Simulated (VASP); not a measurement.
Wanted: the native input for a VASP 6.6.1 run.

- Task: single point
- Functional: PBE
- Dispersion: D3(BJ)
- Potentials or basis: VASP PAW PBE potentials, release 64 (Si, O, S)
- Cutoff: 520 eV
- k mesh: 12 × 12 × 1
- Occupations: gaussian, width 0.02 eV
- Spin: no spin polarisation
- Dipole correction: yes
- Further INCAR settings: ALGO = Fast; EDIFF = 1e-06; NBANDS = 15

The structure of SiSO lies in POSCAR:

```
SiSO
1.0
    3.1418110309      0.0000000000      0.0000000000
   -1.5709055155      2.5913220635      0.0000000000
    0.0000000000      0.0000000000     32.0000000000
Si O S
1 1 1
Direct
    0.0080260492      0.0160520983      0.5050618260
    0.3223003692      0.6446007384      0.5321075848
    0.6696735816      0.3393471633      0.4628305892
```

The cell was built by a generator and needn't be a form met in nature.

The cell isn't the ideal one: strain along x +0.050, atoms relaxed.

The input as run:

INCAR

```
SYSTEM = SiSO
  PREC = Accurate
  ENCUT = 520
  EDIFF = 1E-6
  ISMEAR = 0
  SIGMA = 0.02
  LREAL = .False.
  LASPH = .True.
  NELM = 100
  ALGO = Fast
  ISIF = 2
  LWAVE = .False.
  LCHARG = .False.
  LDIPOL = .True.
  IDIPOL = 3
  DIPOL = 0.5 0.5 0.500
  GGA = PE
  IVDW = 12
  NBANDS = 15
```

KPOINTS

```
regular mesh
0
Gamma
  12 12 1
  0 0 0
```

Potentials or basis: VASP PAW PBE potentials, release 64 (Si, O, S).

Launch:

```bash
$ cat potpaw_PBE.64/Si/POTCAR potpaw_PBE.64/O/POTCAR potpaw_PBE.64/S/POTCAR > POTCAR
$ mpirun -np 1 vasp_std > vasp.out
```

Results of the run:

```json
{
  "Largest force": "0.050 eV/Å",
  "Band gap on the k mesh": "1.25 eV, direct",
  "Dispersion energy per atom": "-0.186 eV"
}
```

Run time: 110 s on 1 thread of Intel(R) Xeon(R) 6975P-C (Granite Rapids), on a shared host, peak memory 0.48 GiB.
